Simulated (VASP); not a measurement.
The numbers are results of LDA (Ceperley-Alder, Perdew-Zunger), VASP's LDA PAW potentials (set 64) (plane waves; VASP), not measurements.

VASP input:

**INCAR**
```
NELM = 100
LORBIT = 11   # lm-projected
SIGMA = 0.05   # width (eV)
EDIFF = 1E-7   # SCF stop (eV)
ALGO = Normal
ICHARG = 11   # fixed density
LCHARG = F
SYSTEM = Ni
MAGMOM = 0.6
LWAVE = F
LMAXMIX = 4   # l cut-off of mixed one-centre charges
ISPIN = 2   # spin-polarised
ISMEAR = 0   # Gaussian
PREC = Accurate
LREAL = F
ENCUT = 520   # plane-wave cut-off (eV)
LASPH = T   # aspherical one-centre terms
```

File POSCAR:
```
Ni
1
    0.0000000000     1.7105702309     1.7105702309
    1.7105702309     0.0000000000     1.7105702309
    1.7105702309     1.7105702309     0.0000000000
Ni
1
Direct
  0.0000000000   0.0000000000   0.0000000000
```

**KPOINTS**
```
k-points along high-symmetry lines
15
Line-mode
Reciprocal
  0.000000   0.000000   0.000000 ! GAMMA
  0.500000   0.000000   0.500000 ! X

  0.500000   0.000000   0.500000 ! X
  0.625000   0.250000   0.625000 ! U

  0.375000   0.375000   0.750000 ! K
  0.000000   0.000000   0.000000 ! GAMMA

  0.000000   0.000000   0.000000 ! GAMMA
  0.500000   0.500000   0.500000 ! L

  0.500000   0.500000   0.500000 ! L
  0.500000   0.250000   0.750000 ! W

  0.500000   0.250000   0.750000 ! W
  0.500000   0.000000   0.500000 ! X
```

POTCAR, in this order: Ni (LDA.64 set). Program: vasp_std. Read from the step before: CHGCAR.

Output

**OSZICAR**
```
       N       E                     dE             d eps       ncg     rms          rms(c)
DAV:   1     0.223342397239E+02    0.22334E+02   -0.49518E+03  3312   0.150E+03
DAV:   2    -0.653297610328E+01   -0.28867E+02   -0.27654E+02  3269   0.169E+02
DAV:   3    -0.695262266551E+01   -0.41965E+00   -0.41909E+00  4013   0.269E+01
DAV:   4    -0.695601076015E+01   -0.33881E-02   -0.33874E-02  3809   0.193E+00
DAV:   5    -0.695609131505E+01   -0.80555E-04   -0.80552E-04  4031   0.242E-01
DAV:   6    -0.695609425864E+01   -0.29436E-05   -0.29422E-05  4089   0.361E-02
DAV:   7    -0.695609432054E+01   -0.61901E-07   -0.62580E-07  3667   0.400E-03
   1 F= -.69560943E+01 E0= -.69543464E+01  d E =-.349583E-02  mag=     0.5648
```

OUTCAR:
```



 magnetization (x)

# of ion       s       p       d       tot
------------------------------------------
    1       -0.004  -0.014   0.810   0.791
```
(Selected blocks of OUTCAR.)

OUTCAR:
```
 val. band max:       10.3298700540   @ k =   0.5000   0.3571   0.6429

 cond. band min:      10.3378210391   @ k =   0.3750   0.3750   0.7500



 spin component 1

 k-point     1 :       0.0000    0.0000    0.0000
  band No.  band energies     occupation
      1       0.6933      1.00000
      2       7.7098      1.00000
      3       7.7098      1.00000
      4       7.7098      1.00000
      5       9.0145      1.00000
      6       9.0145      1.00000
      7      34.7437      0.00000
      8      39.1689      0.00000
      9      39.1689      0.00000

 k-point     2 :       0.0357    0.0000    0.0357
  band No.  band energies     occupation
      1       0.7644      1.00000
      2       7.6819      1.00000
      3       7.7311      1.00000
      4       7.7311      1.00000
      5       8.9887      1.00000
      6       9.0244      1.00000
      7      34.6157      0.00000
      8      38.5712      0.00000
      9      38.5744      0.00000

 k-point     3 :       0.0714    0.0000    0.0714
  band No.  band energies     occupation
      1       0.9759      1.00000
      2       7.6000      1.00000
      3       7.7946      1.00000
      4       7.7946      1.00000
      5       8.9134      1.00000
      6       9.0536      1.00000
      7      34.2817      0.00000
      8      37.3499      0.00000
      9      37.3502      0.00000

 k-point     4 :       0.1071    0.0000    0.1071
  band No.  band energies     occupation
      1       1.3229      1.00000
      2       7.4693      1.00000
      3       7.8992      1.00000
      4       7.8992      1.00000
      5       8.7957      1.00000
      6       9.1008      1.00000
      7      33.8414      0.00000
      8      35.9690      0.00000
      9      35.9691      0.00000

 k-point     5 :       0.1429    0.0000    0.1429
  band No.  band energies     occupation
      1       1.7955      1.00000
      2       7.2981      1.00000
...
```

The density is held fixed in this step, so its total energy and stress have no physical meaning. The site moments by l (0.791 in all) are summed over the k-points on the lines alone, not over a mesh of the whole zone, so they aren't the crystal's moment. Ni is a metal: the "val. band max" and "cond. band min" are only the sampled levels next to the Fermi level, not the edges of a gap.

The compound is Ni in the fcc structure. It was relaxed first, which changed the volume by -8 %.
